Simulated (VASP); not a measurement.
A run of VASP 6.6.1 is set up as follows.

File INCAR:

```
SYSTEM = N
PREC = Accurate
ENCUT = 520
EDIFF = 1E-5
ISMEAR = -1
SIGMA = 0.05
LREAL = Auto
LASPH = .True.
NELM = 60
ALGO = Normal
ISIF = 2
LWAVE = .False.
LCHARG = .True.
GGA = PE
IVDW = 12
IBRION = 0
NSW = 40
POTIM = 1.0
TEBEG = 700.0
TEEND = 700.0
ISYM = 0
NELMIN = 4
RANDOM_SEED = 416784 0 0
MDALGO = 3
LANGEVIN_GAMMA = 5
```

Contents of KPOINTS:

```
regular mesh
0
Gamma
  1 1 1
  0 0 0
```

Contents of POSCAR:

```
N
1.0
    8.8620950000      0.0000000000      0.0000000000
    0.0000000000      8.8620950000      0.0000000000
    0.0000000000      0.0000000000      8.8620950000
N
24
Direct
    0.2221411000      0.3364825300      0.3192291100
    0.2118616100      0.4442256600      0.2547196500
   -0.1909128700      1.0057145100      0.1970500900
   -0.1959849900      0.8785490500      0.2118183600
    0.7927447000      0.5407791600      0.4838944900
    0.7470275100      0.5278335300      0.3689721200
    0.0783787100      0.8256610700      0.5335219300
    0.1766653200      0.9029835500      0.5253465700
    0.7718900500      0.9341899200      0.9152526800
    0.8484690800      0.9107817400      0.8186864600
    0.4781706100      0.7631749400      0.2352132300
    0.3726823900      0.7947550600      0.2939878000
    0.7123491100      0.2369164200      0.7186261700
    0.8334499800      0.2580416300      0.6813587900
    0.8581020900      0.4777420600      0.9997861500
    0.8301033700      0.5977878500      1.0080368000
    0.5760824000      0.2583927600      0.0904470100
    0.5242139800      0.3071610400      0.1913224500
    0.5168570800     -0.0917228500      0.5510103500
    0.6181499100     -0.0198040200      0.5128658600
    0.4826555400      0.5240794700      0.8627258100
    0.3923204500      0.5889589300      0.8075137300
    0.1415417500      0.8693931700      1.0585804200
    0.1436260500      0.9803181300      0.9937728400
```

Potentials or basis: VASP PAW PBE potentials, release 64 (N).

Command:

```sh
$ cat potpaw_PBE.64/N/POTCAR > POTCAR
$ mpirun -np 1 vasp_gam > vasp.out
```

Estimate the dispersion energy per atom.

-0.043 eV.

Step by step:
| step | potential energy change (eV) | largest force (eV/Å) | pressure (GPa) | volume (Å³) | temperature (K) |
| --- | --- | --- | --- | --- | --- |
| 1 | 0.0000 | 5.1192 | -0.10 | 696.00 | 710 |
| 2 | -0.1255 | 4.3032 | 0.72 | 696.00 | 724 |
| 3 | -0.1831 | 4.6249 | 1.48 | 696.00 | 714 |
| 4 | -0.1267 | 4.8067 | 2.03 | 696.00 | 678 |
| 5 | -0.0091 | 6.4727 | 2.23 | 696.00 | 632 |
| 6 | 0.0593 | 6.2459 | 2.01 | 696.00 | 610 |
| 7 | 0.0265 | 6.5992 | 1.40 | 696.00 | 626 |
| 8 | -0.0941 | 5.3974 | 0.55 | 696.00 | 667 |
| 9 | -0.1859 | 3.8736 | -0.36 | 696.00 | 704 |
| 10 | -0.1741 | 4.1010 | -1.06 | 696.00 | 700 |
| 11 | -0.0958 | 4.6661 | -1.42 | 696.00 | 675 |
| 12 | -0.0069 | 5.2625 | -1.43 | 696.00 | 653 |
| 13 | 0.0230 | 5.3221 | -1.14 | 696.00 | 640 |
| 14 | -0.0413 | 5.3073 | -0.70 | 696.00 | 650 |
| 15 | -0.1679 | 4.3700 | -0.08 | 696.00 | 690 |
| 16 | -0.2836 | 3.3156 | 0.53 | 696.00 | 744 |
| 17 | -0.3191 | 3.9504 | 1.11 | 696.00 | 763 |
| 18 | -0.2522 | 4.1930 | 1.54 | 696.00 | 727 |
| 19 | -0.1443 | 5.4576 | 1.72 | 696.00 | 684 |
| 20 | -0.0789 | 6.7451 | 1.53 | 696.00 | 674 |
| 21 | -0.1362 | 6.4087 | 0.96 | 696.00 | 712 |
| 22 | -0.2472 | 4.3799 | 0.23 | 696.00 | 758 |
| 23 | -0.3146 | 3.3852 | -0.52 | 696.00 | 787 |
| 24 | -0.2883 | 3.7223 | -1.09 | 696.00 | 775 |
| 25 | -0.2088 | 4.4281 | -1.41 | 696.00 | 745 |
| 26 | -0.1318 | 5.2164 | -1.41 | 696.00 | 724 |
| 27 | -0.1006 | 5.6694 | -1.17 | 696.00 | 720 |
| 28 | -0.1525 | 5.3619 | -0.76 | 696.00 | 726 |
| 29 | -0.2660 | 4.2380 | -0.20 | 696.00 | 731 |
| 30 | -0.3804 | 2.9327 | 0.38 | 696.00 | 765 |
| 31 | -0.4089 | 3.0796 | 0.87 | 696.00 | 777 |
| 32 | -0.3198 | 5.2662 | 1.23 | 696.00 | 741 |
| 33 | -0.1835 | 6.5643 | 1.43 | 696.00 | 697 |
| 34 | -0.1382 | 6.2815 | 1.35 | 696.00 | 691 |
| 35 | -0.2266 | 5.4260 | 0.91 | 696.00 | 724 |
| 36 | -0.3467 | 3.2800 | 0.25 | 696.00 | 749 |
| 37 | -0.4003 | 2.8171 | -0.39 | 696.00 | 760 |
| 38 | -0.3653 | 3.6874 | -0.83 | 696.00 | 748 |
| 39 | -0.2604 | 5.0070 | -1.04 | 696.00 | 709 |
| 40 | -0.1568 | 5.5405 | -1.01 | 696.00 | 672 |

Caveat: the k points lie up to 0.71 Å⁻¹ apart; the standard files for N, O and F lose accuracy on very short bonds.

The PBE+D3(BJ) dynamics run behind this (24 atoms in its input) took 32 min on one MPI rank of AMD EPYC 7R43 (Zen 3). The host was shared with other jobs.
